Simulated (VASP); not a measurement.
A convergence study with VASP on Ge (space group no. 227 when undisturbed): a few settings are varied, all else stays as given below, so the limit is that of these other settings. One atom is moved off its site, so that forces are finite.

```
CELL_PARAMETERS angstrom
      0.00000     2.84314     2.84314
      2.84314     0.00000     2.84314
      2.84314     2.84314     0.00000
ATOMIC_POSITIONS crystal
  Ge 0.00508 0.00508 0.00508
  Ge 0.25000 0.25000 0.25000
```

Level of theory: PBE GGA, VASP's PBE PAW potentials (set 64) (plane waves; VASP). The last row used: 300 eV cut-off, 8×8×8 Γ-centred mesh, Fermi-Dirac smearing of 0.010 eV, potentials Ge_d.

| setting | E (eV/atom) | pressure (GPa) | largest force (eV/Å) | irreducible k-points |
|---|---|---|---|---|
| EDIFF = 1E-01 | -4.5103 | 21.81 | 0.591 | 65 |
| EDIFF = 1E-02 | -4.4962 | -5.59 | 0.590 | 65 |
| EDIFF = 1E-03 | -4.4963 | 0.02 | 0.587 | 65 |
| EDIFF = 1E-04 | -4.4963 | 0.01 | 0.586 | 65 |
| EDIFF = 1E-05 | -4.4963 | 0.95 | 0.586 | 65 |
| EDIFF = 1E-06 | -4.4963 | ___ | 0.586 | 65 |
| EDIFF = 1E-07 | -4.4963 | 1.21 | 0.586 | 65 |
| EDIFF = 1E-08 | -4.4963 | 1.19 | 0.586 | 65 |
| EDIFF = 1E-10 | -4.4963 | 1.19 | 0.586 | 65 |
| EDIFF = 1E-12 | -4.4963 | 1.19 | 0.586 | 65 |

### Question
Complete the blank.

### Answer

- EDIFF = 1E-06, pressure (GPa): 1.20

Left out are rungs that failed or repeat a setting and relaxations that didn't move; long series are thinned to 24 rows.

The structure is a typed Ge crystal (space group no. 227). The cell was not relaxed at this level, it is distorted from the ideal structure.
